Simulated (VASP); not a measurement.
Method: PBE GGA, VASP's PBE PAW potentials (set 64) (plane waves; VASP).

The input files of a VASP run:

### KPOINTS
```
K-points
0
gamma
12 12 12
0 0 0
```

**POSCAR**
```
MoSi2
4.5440140
 -0.3539091923   0.3539091923   0.8657347310
  0.3539091923  -0.3539091923   0.8657347310
  0.3539091923   0.3539091923  -0.8657347310
Si Mo
2 1
direct
  0.6649019934   0.6649019934   0.0000000000
  0.3350980066   0.3350980066   0.0000000000
  0.0233184546   0.0000000000   0.0233184546
```

**INCAR**
```
# general
SYSTEM =MoSi2
PREC   =Accurate
ENCUT  =480   # plane-wave cut-off (eV)
LREAL  =.FALSE.   # projection in real space or not
LASPH  =.TRUE.

# electronic loop
EDIFF  =1E-7   # SCF stop (eV)
NELM   =100   # most electronic steps
ALGO   =Normal
LMAXMIX=4   # l cut-off of mixed one-centre charges

# smearing
ISMEAR =1   # Methfessel-Paxton
SIGMA  =0.1   # width (eV)

# functional
GGA    =PE   # PBE

# ions
ISIF   =2   # forces and stress, cell fixed

# output
LWAVE  =.FALSE.
LCHARG =.FALSE.
```

POTCAR, in this order: Si Mo_sv (PBE.64 set). Program: vasp_std.

Task: Estimate the energy per atom (σ→0), largest force, band gap (on the k-mesh).

Result: 
```
Property                                                    Result
------------------------  ----------------------------------------
energy per atom (σ→0)                       -747.2 kJ/mol of atoms
band gap (on the k-mesh)  none (metal, semimetal or under 0.01 eV)
largest force                                           0.702 eV/Å
```

### OSZICAR
```
...
DAV:   8    -0.232349725689E+02    0.34989E-01   -0.12410E-01 10122   0.294E+00    0.459E-01
DAV:   9    -0.232342957888E+02    0.67678E-03   -0.23738E-03 10346   0.440E-01    0.251E-01
DAV:  10    -0.232342570475E+02    0.38741E-04   -0.75717E-04 10073   0.256E-01    0.572E-02
DAV:  11    -0.232342435156E+02    0.13532E-04   -0.26985E-04  9793   0.131E-01    0.398E-02
DAV:  12    -0.232342383876E+02    0.51280E-05   -0.30129E-05  9521   0.401E-02    0.856E-03
DAV:  13    -0.232342379598E+02    0.42783E-06   -0.96799E-07 10808   0.719E-03    0.141E-03
DAV:  14    -0.232342378696E+02    0.90229E-07   -0.12602E-08  5222   0.937E-04
   1 F= -.23234238E+02 E0= -.23234061E+02  d E =-.531517E-03
```

The compound is MoSi2 in the MoSi2 type structure. This cell was strained or had an atom moved on purpose.
